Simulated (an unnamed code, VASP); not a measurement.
**HfTe2 (1T-HfTe2 monolayer) in two plane-wave programs**

Aim: how closely do two programs agree when they are given the same cell, functional and k mesh?

Program: the unnamed code. Level of theory: plane waves, with VASP 6.6.1 beside it; band structure at PBE with D3(BJ), spin-orbit coupling. Results are calculated unless marked as measured.

**1. The structure**

The cell holds 3 atoms: 1 Hf and 2 Te. Cell: a = 3.911 Å, b = 3.911 Å, c = 22.000 Å, α = 90.0°, β = 90.0°, γ = 120.0°. Vacuum lies along c.

**2. The unnamed code: band structure, PBE with D3(BJ), spin-orbit coupling**

The unnamed code runs on its fully relativistic PAW (standard-fr) files.

A single point gives forces, pressure and levels at one fixed geometry, so differences don't come from the geometry; what else differs is listed under the comparison.

input.yaml

```yaml
crystal:
  lattice:
    - [3.9108628569, 0.0, 0.0]
    - [-1.9554314285, 3.3869065848, 0.0]
    - [0.0, 0.0, 22.0]
  atoms:
    - { symbol: Hf, position: [0.0, 0.0, 0.5] }
    - { symbol: Te, position: [0.3333333333, 0.6666666667, 0.4191187066] }
    - { symbol: Te, position: [0.6666666667, 0.3333333333, 0.5808812934] }
hamiltonian:
  xc: pbe
  pseudopotentials: { kind: paw_fr }
  dispersion: d3bj
magnetization:
  noncollinear: true
  spin_orbit: true
kpoints:
  mp_grid: { grid: [9, 9, 1] }
  band_path:
    path:
      - [0.0, 0.0, 0.0]
      - [0.03846, 0.0, 0.0]
      - [0.07692, 0.0, 0.0]
      - [0.15385, 0.0, 0.0]
      - [0.19231, 0.0, 0.0]
      - [0.26923, 0.0, 0.0]
      - [0.30769, 0.0, 0.0]
      - [0.34615, 0.0, 0.0]
      - [0.42308, 0.0, 0.0]
      - [0.46154, 0.0, 0.0]
      - [0.5, 0.0, 0.0]
      - [0.48718, 0.02564, 0.0]
      - [0.47436, 0.05128, 0.0]
      - [0.44872, 0.10256, 0.0]
      - [0.4359, 0.12821, 0.0]
      - [0.41026, 0.17949, 0.0]
      - [0.39744, 0.20513, 0.0]
      - [0.37179, 0.25641, 0.0]
      - [0.35897, 0.28205, 0.0]
      - [0.34615, 0.30769, 0.0]
      - [0.33333, 0.33333, 0.0]
      - [0.30769, 0.30769, 0.0]
      - [0.25641, 0.25641, 0.0]
      - [0.23077, 0.23077, 0.0]
      - [0.20513, 0.20513, 0.0]
      - [0.15385, 0.15385, 0.0]
      - [0.12821, 0.12821, 0.0]
      - [0.07692, 0.07692, 0.0]
      - [0.05128, 0.05128, 0.0]
      - [0.0, 0.0, 0.0]
    npoints: 1
scf:
  occupations: { method: gaussian, width: 0.03 }
  n_extra_bands: 14
efield:
  axis: 3
  dipole_correction: true
  ramp_width: 0.04
output:
  forces: true
  eigenvalues: true
```

Started as:

```sh
$ dft run input.yaml --threads 4 --pin off --max-ram 9216MiB --backend cpu --events-out ev --progress --plain --runs-dir out
```

Numbers of over 12 decimals in the logs are rounded to 6 here.

Output:

```text
scf.n_extra_bands = 14 over 58 filled bands (N_el = 58.0): the run solves 72 bands
Engine: dft, aarch64-unknown-linux-gnu
Pseudopotentials: kind: paw_fr
Pseudopotential: Hf, paw_fr, valence charge 26, recommended cutoff 420 eV (normal), Hf.paw#standard-fr
Pseudopotential: Te, paw_fr, valence charge 16, recommended cutoff 420 eV (normal), Te.paw#standard-fr
Functional definition: PBE
  parameter kappa = 0.804
  parameter beta = 0.066725
  exchange = pbe_x(kappa = kappa, mu = beta*pi^2/3)
  correlation = pbe_c(beta = beta)
non-collinear run that drives no moment, with spin-orbit: no starting moment large enough to seed its density (crystal.atoms[].spin), no starting occupations that ask for one, no magnetisation constraint and no magnetic field, so the semilocal B_xc is pinned to zero
Crystal: 3 atoms, lattice volume = 291.406 Å³
Basis set: ecut = 420 eV, 5797 PW (Γ), exchange–correlation on 54×54×300 points (8 copies of the dense FFT grid, shifted against one another)
Bands: 72, of which v1, the nominal top of the filled ones, is band 58 counted from 1 (57 counted from 0)
Symmetry: 6 space group operations + 6 with time reversal
k-points: 12 of 81 (time reversal used)
Projection manifold: j_resolved (fully-relativistic pseudo-atomic orbitals)
Non-local potential: Hf, projectors of the file, l = 0: 3, l = 1: 4, l = 2: 4, l = 3: 6
Non-local potential: Te, projectors of the file, l = 0: 2, l = 1: 4, l = 2: 4, l = 3: 4
PAW form: soft (Blöchl's): semilocal exchange-correlation on the pseudo side does not see the compensation charge
PAW one-centre angular grid: Hf, 590 points (default); XC on 64 Gauss nodes
PAW one-centre angular grid: Te, 590 points (default); XC on 64 Gauss nodes
Initial density: superposition of atomic densities (neutral atoms: chi_scale 0, normalization atom)
Initial wavefunctions: pseudopotential atomic-orbital guess
Functional: x = pbe(κ = 0.804, μ = 0.219515), c = pbe(β = 0.066725)
iter 1 solved again at ethr=1.89e-3 eV; its pass at ethr=3.10e-3 eV (dr2=1.10e0 eV) is discarded
SCF iter   1: F=—  HF=-29708.968225 eV  |F-HF|=—  |Δ(HF+E_count)|=         —  Δρ=1.62e-2  dr2=1.09e0  dr2_m=0.00e0 (ungated)  ethr=1.89e-3  |M|=0.00e0 ∫|m|=0.00e0 μB  |m|>n=0.0e0 m-floor=0.0e0 τ_xc=0.0e0  β_m=1.00  p=0.000 e·Å  D=8.75e-15 V/Å  ΔV_dip=-0.00 eV  dr2_dipole=8.71e-10  V_vac-E_F(+/−)=5.54/5.54 eV  ⟨swp⟩=2.9  Hψ=5340  notcnv=0  defer=2
efield: sawtooth ramp at fractional position 0.9800 (placed from the atoms, in the widest stretch of the axis that holds none; the zero of the levels goes with the place), width 0.0400; the density the first Hamiltonian is built on has a dipole p = 0.000 e·Å; the dipole correction subtracts the counter field D = 8.75e-15 V/Å, which shifts the + side's vacuum level by -0.00 eV against the − side's; the planar-averaged density in the ramp window peaks in size at 4.6e-6 e/Å³
preconditioner: auto → LDOS  [insulator: Δε(μ)=0.109 eV  Ē_g=11.490 eV  σ=0.030 eV  W_gap=0.83  n_scr=56 (ndim 8)  ℏωp=11.9 eV  f_vac=0.666  D(μ)=1.74/eV (n_scr^D=6)  ε∞_Penn≈2.1  β→1.0]
spin=Noncollinear: LDOS preconditioning applied to the charge; magnetization (m_x, m_y, m_z) channels mix plain (no charge-response kernel on spin).
SCF iter   2: F=—  HF=-29708.842672 eV  |F-HF|=—  |Δ(HF+E_count)|=   1.26e-1  Δρ=1.02e-2  dr2=4.81e-1  dr2_m=0.00e0 (ungated)  ethr=1.88e-3  |M|=0.00e0 ∫|m|=0.00e0 μB  |m|>n=0.0e0 m-floor=0.0e0 τ_xc=0.0e0  β_m=0.84  p=0.000 e·Å  D=2.89e-5 V/Å  ΔV_dip=-0.00 eV  dr2_dipole=1.51e-10  V_vac-E_F(+/−)=4.26/4.26 eV  ⟨swp⟩=4.1  Hψ=2291  notcnv=0  defer=50
SCF iter   3: F=—  HF=-29708.725800 eV  |F-HF|=—  |Δ(HF+E_count)|=   1.17e-1  Δρ=4.14e-3  dr2=6.63e-2  dr2_m=0.00e0 (ungated)  ethr=8.28e-4  |M|=0.00e0 ∫|m|=0.00e0 μB  |m|>n=0.0e0 m-floor=0.0e0 τ_xc=0.0e0  β_m=0.72  p=0.000 e·Å  D=1.99e-5 V/Å  ΔV_dip=-0.00 eV  dr2_dipole=5.31e-10  V_vac-E_F(+/−)=4.81/4.81 eV  ⟨swp⟩=3.2  Hψ=1760  notcnv=0  defer=68
SCF iter   4: F=—  HF=-29708.698506 eV  |F-HF|=—  |Δ(HF+E_count)|=   2.73e-2  Δρ=1.26e-3  dr2=5.25e-3  dr2_m=0.00e0 (ungated)  ethr=1.14e-4  |M|=0.00e0 ∫|m|=0.00e0 μB  |m|>n=0.0e0 m-floor=0.0e0 τ_xc=0.0e0  β_m=0.70  p=0.000 e·Å  D=5.89e-6 V/Å  ΔV_dip=-0.00 eV  dr2_dipole=3.39e-10  V_vac-E_F(+/−)=4.73/4.73 eV  ⟨swp⟩=2.6  Hψ=1574  notcnv=0  defer=92
SCF iter   5: F=—  HF=-29708.697832 eV  |F-HF|=—  |Δ(HF+E_count)|=   6.74e-4  Δρ=4.39e-4  dr2=8.84e-4  dr2_m=0.00e0 (ungated)  ethr=9.05e-6  |M|=0.00e0 ∫|m|=0.00e0 μB  |m|>n=0.0e0 m-floor=0.0e0 τ_xc=0.0e0  β_m=0.63  p=0.000 e·Å  D=1.01e-6 V/Å  ΔV_dip=-0.00 eV  dr2_dipole=5.67e-14  V_vac-E_F(+/−)=4.69/4.69 eV  ⟨swp⟩=2.0  Hψ=1496  notcnv=0  defer=92
SCF iter   6: F=—  HF=-29708.697644 eV  |F-HF|=—  |Δ(HF+E_count)|=   1.88e-4  Δρ=1.21e-4  dr2=5.02e-5  dr2_m=0.00e0 (ungated)  ethr=1.52e-6  |M|=0.00e0 ∫|m|=0.00e0 μB  |m|>n=0.0e0 m-floor=0.0e0 τ_xc=0.0e0  β_m=0.81  p=-0.000 e·Å  D=-9.22e-7 V/Å  ΔV_dip=0.00 eV  dr2_dipole=2.09e-11  V_vac-E_F(+/−)=4.69/4.69 eV  ⟨swp⟩=2.0  Hψ=1454  notcnv=0  defer=92
SCF iter   7: F=—  HF=-29708.697684 eV  |F-HF|=—  |Δ(HF+E_count)|=   3.99e-5  Δρ=2.60e-5  dr2=4.04e-6  dr2_m=0.00e0 (ungated)  ethr=8.65e-8  |M|=0.00e0 ∫|m|=0.00e0 μB  |m|>n=0.0e0 m-floor=0.0e0 τ_xc=0.0e0  β_m=0.85  p=0.000 e·Å  D=5.17e-7 V/Å  ΔV_dip=-0.00 eV  dr2_dipole=1.01e-11  V_vac-E_F(+/−)=4.69/4.69 eV  ⟨swp⟩=2.0  Hψ=1232  notcnv=0  defer=92
SCF iter   8: F=—  HF=-29708.697685 eV  |F-HF|=—  |Δ(HF+E_count)|=   1.28e-6  Δρ=6.07e-6  dr2=1.05e-7  dr2_m=0.00e0 (ungated)  ethr=6.96e-9  |M|=0.00e0 ∫|m|=0.00e0 μB  |m|>n=0.0e0 m-floor=0.0e0 τ_xc=0.0e0  β_m=0.92  p=0.000 e·Å  D=9.46e-8 V/Å  ΔV_dip=-0.00 eV  dr2_dipole=7.50e-14  V_vac-E_F(+/−)=4.69/4.69 eV  ⟨swp⟩=2.0  Hψ=1198  notcnv=0  defer=92
SCF iter   9: F=-29708.697686 eV  HF=-29708.697686 eV  |F-HF|=8.59e-9  |Δ(HF+E_count)|=   2.61e-7  Δρ=1.17e-6  dr2=3.59e-9  dr2_m=0.00e0 (ungated)  ethr=1.72e-10  |M|=0.00e0 ∫|m|=0.00e0 μB  |m|>n=0.0e0 m-floor=0.0e0 τ_xc=0.0e0  p=0.000 e·Å  D=7.06e-8 V/Å  ΔV_dip=-0.00 eV  dr2_dipole=1.09e-12  V_vac-E_F(+/−)=4.70/4.70 eV  ⟨swp⟩=16.1  Hψ=4618  notcnv=0
SCF 1 converged in 9 iterations: F = -29708.697686 eV  dr2 = 3.59e-9
  greatest PAW one-centre occupation: 0.998 electrons in one spin orbital (limit 2), on the Hf atom at site 0 (counted from 0), in its partial waves of l = 0
NSCF: frozen V_eff on 30 k-points
efield: sawtooth ramp at fractional position 0.9800 (kept from the solve that this one continues, or follows in the run), width 0.0400; the density the first Hamiltonian is built on has a dipole p = 0.000 e·Å; the dipole correction subtracts the counter field D = 7.06e-8 V/Å, which shifts the + side's vacuum level by -0.00 eV against the − side's; the planar-averaged density in the ramp window peaks in size at 4.6e-6 e/Å³
SCF converged after 9 iterations
Magnetization: |M| = 0.0000 μB,  M = (+0.0000, +0.0000, +0.0000) μB
Absolute magnetization: 0.0000 μB (∫|m|)
  site 0: m = (+0.0000, +0.0000, +0.0000) μB, |m| = 0.0000 μB  (R = 1.19 Å)
  site 1: m = (+0.0000, +0.0000, +0.0000) μB, |m| = 0.0000 μB  (R = 1.19 Å)
  site 2: m = (+0.0000, +0.0000, +0.0000) μB, |m| = 0.0000 μB  (R = 1.19 Å)
Free energy (F): -29708.697686 eV
Harris-Foulkes:  -29708.697686 eV  (|F-HF|=8.59e-9)
Internal energy: -29708.695563 eV  (E = F + TS)
E sigma→0 (E₀):  -29708.696624 eV
Entropy (-TS):   -0.002123 eV (-0.708 meV/atom)
Fermi energy:    0.256538 eV
Dipole field:    D = -0.000001 V/Å  (p = -0.000002 e·Å, saw-weighted, corrected)
Work function:   Φ+ = 4.6951 eV   Φ− = 4.6951 eV
Levels:          The Fermi level and band energies are counted from a zero that moves with the ramp; work functions are not
--- Per-component energies (eV) ---
  E_band       = -1278.610630
  E_kinetic    = 783.217144
  E_local      = -59387.940914  (includes V_loc(G=0)·N_el)
  E_nonlocal   = -1864.758434
  E_hartree    = 29499.965692
  E_xc         = -547.914019
  E_vxc        = -473.767987  (∫ρ·V_xc dr)
  E_paw        = -16276.249416  (= ΣΔE_a)
  E_vpaw       = 664.704624  (= ΣTr[D̂ρ^β])
  E_aug_tail   = -0.000401  (compensation charges beyond the density's cutoff)
  E_efield     = 0.000000  (sawtooth field / dipole correction)
  E_vefield    = 0.000000  (∫n·V_field dr)
  E_ewald      = 18085.898529
  E_disp       = -0.913743  (pairwise vdW)
  E_smearing   = -0.002123  (= −TS)
  E_closure    = -0.000000  (closes the sum)
  Σ components = -29708.697686   (vs F -29708.697686, Δ=0.00e0)
--- Forces (eV/Å), atoms counted from 1 ---
  atom   1  Hf     0.00000000     0.00000000    -0.00000059
  atom   2  Te     0.00000000     0.00000000    -0.09720224
  atom   3  Te    -0.00000000    -0.00000000     0.09720352
  max |Σ_I F_I| component: 6.85e-7 eV/Å
--- Band table (eV; the first three rows and the last of 12) ---
  k-point 0: bands = [... 54 lower, 0.4447, 0.4447, 1.0871, 1.0871, 1.0970, 1.0970, 1.2705, 1.2705, ... 10 higher]
  k-point 1: bands = [... 54 lower, -0.4110, -0.4110, 0.2385, 0.2385, 1.1276, 1.1276, 1.7376, 1.7376, ... 10 higher]
  k-point 2: bands = [... 54 lower, -0.9231, -0.9231, -0.3048, -0.3048, 0.7698, 0.7698, 2.1956, 2.1956, ... 10 higher]
  k-point 11: bands = [... 54 lower, -1.9443, -1.9443, -1.9309, -1.9309, 1.9134, 1.9134, 2.2649, 2.2649, ... 10 higher]
```

The job ended after 52 s (4 threads of Arm Neoverse V1, shared host; peak memory 1.9 GiB).

Reading the cycles: dr2 is the Hartree energy of the density residual (eV), the measure of convergence; HF is the Harris–Foulkes estimate of the energy, which meets the free energy F at convergence.

(Continued in part 2 of 2.)

[Lines on the potential files, build, host, timing and source positions are cut from VASP's logs without a mark.]

[Logs are printed without paths, hosts, clocks, repeated set-up lines and the standing remarks that a program may print on its own settings, such as how far it seeks lower states.]

[Hosts, paths, dates, database ids (printed as entryN), source tags and the programs' standing remarks are cut or masked in the printed files.]
